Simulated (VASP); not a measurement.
Here is a VASP 6.6.1 calculation.

File INCAR:

```
ALGO = Fast
EDIFF = 1E-7
ENCUT = 520
GGA = PE
ISIF = 2
ISMEAR = -1
LASPH = True
LCHARG = False
LREAL = False
LWAVE = False
NBANDS = 44
NELM = 100
PREC = Accurate
SIGMA = 0.1
```

KPOINTS

```
k-points
0
Gamma
  4 4 3
```

File POSCAR:

```
K2ZrB2O5
1.0
    2.7105820000      4.5514080000     -0.1171560000
   -2.4972610000      4.4282470000     -0.0215090000
   -0.1768250000     -3.0817070000      5.8231610000
Zr K B O
1 2 2 5
Direct
    0.9881280000      0.9956610000      0.9793530000
    0.2189670000      0.2005200000      0.6375530000
    0.7964400000      0.7738600000      0.3640500000
    0.4065350000      0.4103100000      0.2226400000
    0.5866960000      0.5990970000      0.7843890000
    0.2589860000      0.2498590000      0.2235530000
    0.6935770000      0.2467080000      0.2093280000
    0.2415790000      0.7122080000      0.2101300000
    0.2908510000      0.7448290000      0.7880650000
    0.7468190000      0.7351730000      0.7824940000
```

Potentials or basis: VASP PAW PBE potentials, release 64 (Zr_sv, K_sv, B, O).

The run is started by

```bash
$ cat potpaw_PBE.64/Zr_sv/POTCAR potpaw_PBE.64/K_sv/POTCAR potpaw_PBE.64/B/POTCAR potpaw_PBE.64/O/POTCAR > POTCAR
$ mpirun -np 1 vasp_std > vasp.out
```

Problem. Predict the largest force.

Solution. 3.183 eV/Å.

Problem. Predict the pressure.

Solution. 6.5 GPa.

Problem. Estimate the band gap on the k mesh.

Solution. 1.39 eV, indirect (least direct gap 1.50 eV).

Forces on the atoms (eV/Å):
```
Zr  -0.717  1.213  2.667
K   -0.358  0.151 -0.423
K   -0.143  0.053 -0.269
B    0.233 -1.391 -0.763
B    2.213 -2.227  0.526
O   -0.298 -0.748 -0.204
O    1.265  1.358 -0.481
O   -0.756  0.766  0.269
O   -0.745  0.367 -0.295
O   -0.693  0.459 -1.027
```

As with any semilocal functional, this PBE gap is likely too small.

Time and hardware: the PBE single point behind this (10 atoms in its input) took 10 min of wall time on one MPI rank of Intel Xeon 6975P-C (Granite Rapids). The host was shared, so the time is rough.
